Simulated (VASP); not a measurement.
All values below come from PBE GGA, VASP's PBE PAW potentials (set 64) (plane waves; VASP).

VASP ran on this input.

File POSCAR:
```
AlN
1
    0.0000000000     2.1671780000     2.1671780000
    2.1671780000     0.0000000000     2.1671780000
    2.1671780000     2.1671780000     0.0000000000
Al N
1 1
Direct
  0.0000000000   0.0000000000   0.0000000000
  0.7500000000   0.7500000000   0.7500000000
```

**INCAR**
```
! general
SYSTEM = AlN
PREC   = Accurate
ENCUT  = 400
LREAL  = .FALSE.
LASPH  = .TRUE.

! electronic loop
EDIFF  = 1E-6
NELM   = 100
ALGO   = Normal

! smearing
ISMEAR = 0
SIGMA  = 0.01

! functional
GGA    = PE

! ions
ISIF   = 2

! output
LWAVE  = .FALSE.
LCHARG = .FALSE.
```

### KPOINTS
```
Automatic mesh
0
Gamma
11 11 11
0 0 0
```

POTCAR, in this order: Al N (PBE.64 set). Program: vasp_std.

At this cut-off the stress carries a Pulay error, which pulls relaxed volumes low.

Problem. Estimate the energy per atom (σ→0), pressure.

Solution. 
The energy per atom (σ→0) comes out as -7.409 eV/atom and the pressure comes out as 6.06 GPa.

**OSZICAR**
```
...
DAV:   5    -0.172187027042E+02   -0.11050E-05   -0.11050E-05  1128   0.232E-02    0.868E+00
DAV:   6    -0.148360732033E+02    0.23826E+01   -0.13285E+01   896   0.229E+01    0.304E+00
DAV:   7    -0.148228821410E+02    0.13191E-01   -0.10374E-01  1032   0.323E+00    0.210E+00
DAV:   8    -0.148172769108E+02    0.56052E-02   -0.17198E-02   944   0.177E+00    0.403E-01
DAV:   9    -0.148170628639E+02    0.21405E-03   -0.60567E-04  1312   0.180E-01    0.215E-01
DAV:  10    -0.148171686592E+02   -0.10580E-03   -0.21598E-04   920   0.129E-01    0.257E-02
DAV:  11    -0.148171686141E+02    0.45076E-07   -0.35903E-06  1184   0.147E-02
   1 F= -.14817169E+02 E0= -.14817169E+02  d E =-.127189E-44
```

This is zincblende AlN, not the stable wurtzite phase. The structure comes from a computed database's entry, but its cell was scaled before the run and not relaxed; the positive pressure shows that it is compressed.
